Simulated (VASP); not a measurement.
VASP runs on Ni3Al (L1_2) share one base input (PBE GGA, plane waves, VASP's PBE PAW potentials (set 64)) and change the settings named in each case.

File POSCAR:
```
Ni3Al
1
    3.5017940000     0.0000000000     0.0000000000
    0.0000000000     3.5058800000     0.0000000000
    0.0000000000     0.0000000000     3.6196940000
Al Ni
1 3
Direct
  0.0000000000   0.0000000000   0.0000000000
  0.0000000000   0.5000000000   0.5000000000
  0.5000000000   0.0000000000   0.5000000000
  0.5231620000   0.5000000000   0.0000000000
```

### KPOINTS
```
kpoints
0
Gamma
  8 8 8
```

**INCAR**
```
# general
SYSTEM   =  Ni3Al
PREC     =  Accurate
ENCUT    =  400
LREAL    =  .False.
LASPH    =  .True.

# electronic loop
EDIFF    =  1E-6
NELM     =  100
ALGO     =  Normal
LMAXMIX  =  4

# smearing
ISMEAR   =  1
SIGMA    =  0.1

# functional
GGA      =  PE

# spin
ISPIN    =  2
MAGMOM   =  0.0 0.5 0.5 0.5

# ions
ISIF     =  2

# output
LWAVE    =  .False.
LCHARG   =  .False.
LORBIT   =  10
```

POTCAR, in this order: Al Ni (PBE.64 set). Program: vasp_std.

| change | E(σ→0) (eV/atom) | pressure (GPa) | largest force (eV/Å) | moment (μB) | −TS (eV) |
|---|---|---|---|---|---|
| base run | -5.4614 | 4.09 | 0.751 | 0.71 | -0.0002 |
| LDAU = .TRUE., LDAUJ = 0 0, LDAUL = -1 2, LDAUTYPE = 2, LDAUU = 0 1.0 | -4.9777 | 2.10 | 0.735 | 0.75 | -0.0005 |
| LDAU = .TRUE., LDAUJ = 0 0, LDAUL = -1 2, LDAUTYPE = 2, LDAUU = 0 2.0 | -4.5076 | 0.28 | 0.718 | 0.77 | -0.0004 |
| LDAU = .TRUE., LDAUJ = 0 0, LDAUL = -1 2, LDAUTYPE = 2, LDAUU = 0 3.0 | -4.0519 | -1.79 | 0.699 | 0.80 | -0.0001 |
| LDAU = .TRUE., LDAUJ = 0 0, LDAUL = -1 2, LDAUTYPE = 2, LDAUU = 0 4.0 | -3.6120 | -3.01 | 0.685 | 0.98 | 0.0009 |
| LDAU = .TRUE., LDAUJ = 0 0, LDAUL = -1 2, LDAUTYPE = 2, LDAUU = 0 5.0 | -3.1893 | -4.68 | 0.663 | 1.02 | 0.0010 |
| LDAU = .TRUE., LDAUJ = 0 0, LDAUL = -1 2, LDAUTYPE = 2, LDAUU = 0 6.0 | -2.7851 | -5.35 | 0.650 | 1.31 | 0.0006 |
| LDAU = .TRUE., LDAUJ = 0 0, LDAUL = -1 2, LDAUTYPE = 2, LDAUU = 0 8.0 | -2.0386 | -7.37 | 0.598 | 1.45 | -0.0010 |
| LDAU = .TRUE., LDAUJ = 0 0, LDAUL = -1 2, LDAUTYPE = 2, LDAUU = 0 5.0, LMAXMIX = 2 (not converged) | -3.1953 | 0.22 | 0.649 | 0.99 | -0.0003 |
Energies of different potentials, functionals or U values have different zeros. Ni3Al is an itinerant metal and a weak ferromagnet, for which a Hubbard U on the Ni d shell is not a suited correction: the U rows show how the results respond to U, not better values.

Left out are runs that ran out of time, are held back, or changed the cell or the kind of run, fixed moments of cells without a moment, rows past the twelfth, gaps on odd meshes, pressures of charged cells and columns that move by less than the noise.

The compound is Ni3Al in the L1_2 structure. The cell was not relaxed at this level, it is distorted from the ideal structure. The spin order is the one that the start imposed; others were not tried in this run.
